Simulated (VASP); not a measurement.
Computed with LDA (Ceperley-Alder, Perdew-Zunger), VASP's LDA PAW potentials (set 64) (plane waves; VASP 6.6.1).

VASP ran on this input.

INCAR:
```
! general
SYSTEM =ZnSe
PREC   =Accurate
ENCUT  =500
LREAL  =F
LASPH  =T

! electronic loop
EDIFF  =1E-6
NELM   =100
ALGO   =Normal
LMAXMIX=4

! smearing
ISMEAR =0
SIGMA  =0.05

! ions
IBRION =2
NSW    =40
ISIF   =3
EDIFFG =-0.02
PSTRESS=200

! output
LWAVE  =F
LCHARG =F
```

**KPOINTS**
```
K-points
0
G
  9 9 9
0 0 0
```

**POSCAR**
```
ZnSe
1
    0.0000000000     2.6893194760     2.6893194760
    2.6893194760     0.0000000000     2.6893194760
    2.6893194760     2.6893194760     0.0000000000
Zn Se
1 1
Direct
  0.0000000000   0.0000000000   0.0000000000
  0.2500000000   0.2500000000   0.2500000000
```

POTCAR, in this order: Zn Se (LDA.64 set). Program: vasp_std.

Energy and stress use the plane-wave basis of the starting cell.

Problem. Estimate the energy per atom (σ→0), volume per atom, band gap (on the k-mesh).

Solution. 
```json
{
  "energy per atom (σ→0)": "-337.2 kJ/mol of atoms",
  "band gap (on the k-mesh)": "2.09 eV",
  "volume_per_atom": "18.04 Å³/atom"
}
```

**OSZICAR**
```
...
       N       E                     dE             d eps       ncg     rms          rms(c)
DAV:   1    -0.699088782671E+01    0.73237E-02   -0.74115E-03  1105   0.220E+00    0.175E-01
DAV:   2    -0.699035465639E+01    0.53317E-03   -0.19455E-03  1075   0.155E+00    0.687E-02
DAV:   3    -0.699028866348E+01    0.65993E-04   -0.67199E-05  1139   0.138E-01    0.336E-02
DAV:   4    -0.699026884074E+01    0.19823E-04   -0.17885E-05  1108   0.621E-02    0.113E-02
DAV:   5    -0.699026731567E+01    0.15251E-05   -0.20205E-06   666   0.331E-02    0.235E-03
DAV:   6    -0.699026736411E+01   -0.48435E-07   -0.15656E-06   637   0.173E-02
   4 F= -.24852144E+01 E0= -.24852144E+01  d E =-.941502E-01
```

The compound is ZnSe in the zinc blende structure. This run relaxes it under an external pressure of 20 GPa, where zinc blende is only metastable: real ZnSe has by then turned to a metallic rock-salt phase. Symmetry was kept, so distortions that lower it aren't found.
